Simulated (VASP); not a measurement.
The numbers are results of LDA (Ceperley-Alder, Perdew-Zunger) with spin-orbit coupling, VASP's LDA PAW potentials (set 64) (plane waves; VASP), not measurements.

The input files of a VASP run:

KPOINTS:
```
Automatic
0
Gamma
 9 9 5
0 0 0
```

**INCAR**
```
! general
SYSTEM     = ZrSe2
PREC       = Accurate
ENCUT      = 400
LREAL      = .FALSE.
LASPH      = .TRUE.

! electronic loop
EDIFF      = 1E-6
NELM       = 100
ALGO       = Normal
LMAXMIX    = 4

! smearing
ISMEAR     = 0
SIGMA      = 0.05

! functional
GGA_COMPAT = .FALSE.

! spin
MAGMOM     = 9*0
LSORBIT    = .TRUE.

! output
LWAVE      = .FALSE.
LCHARG     = .FALSE.
```

POSCAR:
```
ZrSe2
1
    1.8477691216    -3.2004302135    -0.0000000000
    1.8477691216     3.2004302135     0.0000000000
    0.0000000000     0.0000000000     5.9422252398
Zr Se
1 2
Direct
  0.0000000000   0.0000000000   0.0000000000
  0.3333330000   0.6666670000   0.2668880832
  0.6666670000   0.3333330000   0.7331119168
```

File KPOINTS_OPT:
```
k-points along high-symmetry lines
5
Line-mode
Reciprocal
  0.000000   0.000000   0.000000 ! GAMMA
  0.500000  -0.000000   0.000000 ! M

  0.500000  -0.000000   0.000000 ! M
  0.333333   0.333333   0.000000 ! K

  0.333333   0.333333   0.000000 ! K
  0.000000   0.000000   0.000000 ! GAMMA

  0.000000   0.000000   0.000000 ! GAMMA
  0.000000   0.000000   0.500000 ! A

  0.000000   0.000000   0.500000 ! A
  0.500000  -0.000000   0.500000 ! L

  0.500000  -0.000000   0.500000 ! L
  0.333333   0.333333   0.500000 ! H

  0.333333   0.333333   0.500000 ! H
  0.000000   0.000000   0.500000 ! A

  0.500000  -0.000000   0.500000 ! L
  0.500000  -0.000000   0.000000 ! M

  0.333333   0.333333   0.500000 ! H
  0.333333   0.333333   0.000000 ! K
```

POTCAR, in this order: Zr_sv Se (LDA.64 set). Program: vasp_ncl.

The run wrote:

OSZICAR:
```
       N       E                     dE             d eps       ncg     rms          rms(c)
DAV:   1     0.159036538232E+03    0.15904E+03   -0.99583E+03  3240   0.113E+03
DAV:   2    -0.105111028714E+02   -0.16955E+03   -0.16266E+03  4016   0.299E+02
DAV:   3    -0.224721832545E+02   -0.11961E+02   -0.11767E+02  4872   0.685E+01
DAV:   4    -0.232232135380E+02   -0.75103E+00   -0.74964E+00  4736   0.140E+01
DAV:   5    -0.232407960507E+02   -0.17583E-01   -0.17581E-01  4432   0.201E+00    0.150E+01
DAV:   6    -0.218612949244E+02    0.13795E+01   -0.40569E+00  3560   0.138E+01    0.615E+00
DAV:   7    -0.217821318702E+02    0.79163E-01   -0.55617E-01  4448   0.440E+00    0.294E+00
DAV:   8    -0.217734225383E+02    0.87093E-02   -0.10288E-01  4232   0.187E+00    0.678E-01
DAV:   9    -0.217724795166E+02    0.94302E-03   -0.84406E-03  3944   0.758E-01    0.377E-01
DAV:  10    -0.217724742120E+02    0.53047E-05   -0.10472E-03  4616   0.243E-01    0.983E-02
DAV:  11    -0.217724683149E+02    0.58970E-05   -0.91216E-05  3920   0.697E-02    0.384E-02
DAV:  12    -0.217724632687E+02    0.50463E-05   -0.21774E-05  4032   0.360E-02    0.107E-02
DAV:  13    -0.217724627818E+02    0.48686E-06   -0.21087E-06  3784   0.136E-02
   1 F= -.21772463E+02 E0= -.21772085E+02  d E =-.756471E-03  mag=    -0.0000     0.0000    -0.0000
       N       E                     dE             ncg
```

File OUTCAR:
```
------------------------ aborting loop because EDIFF is reached ----------------------------------------
  FORCE on cell =-STRESS in cart. coord.  units (eV):
  Direction    XX          YY          ZZ          XY          YZ          ZX
  --------------------------------------------------------------------------------------
  Total       -0.0565971     -0.0565971      0.0459743      0.0000000     -0.0000000      0.0000000
  in kB       -1.2902372     -1.2902374      1.0480701      0.0000000     -0.0000000      0.0000000
  external PRESSURE =      -0.5108015 kB  Pullay stress =       0.0000000 kB
  volume of cell :       70.28
      direct lattice vectors                 reciprocal lattice vectors
     1.847769122 -3.200430213  0.000000000     0.270596577 -0.156228996  0.000000000
     1.847769122  3.200430213  0.000000000     0.270596577  0.156228996  0.000000000
     0.000000000  0.000000000  5.942225240     0.000000000  0.000000000  0.168287125
  FREE ENERGIE OF THE ION-ELECTRON SYSTEM (eV)
  ---------------------------------------------------
  free  energy   TOTEN  =       -21.7724627818 eV

  energy  without entropy=      -21.7717063104  energy(sigma->0) =      -21.77208455

 Ion:    1  E_soc:     -0.1487624

 Ion:    2  E_soc:     -0.0435908

 Ion:    3  E_soc:     -0.0435908
```
(Selected blocks of OUTCAR.)

The compound is ZrSe2 in the 1T layered structure. It was relaxed first, which changed the volume by -7 %.
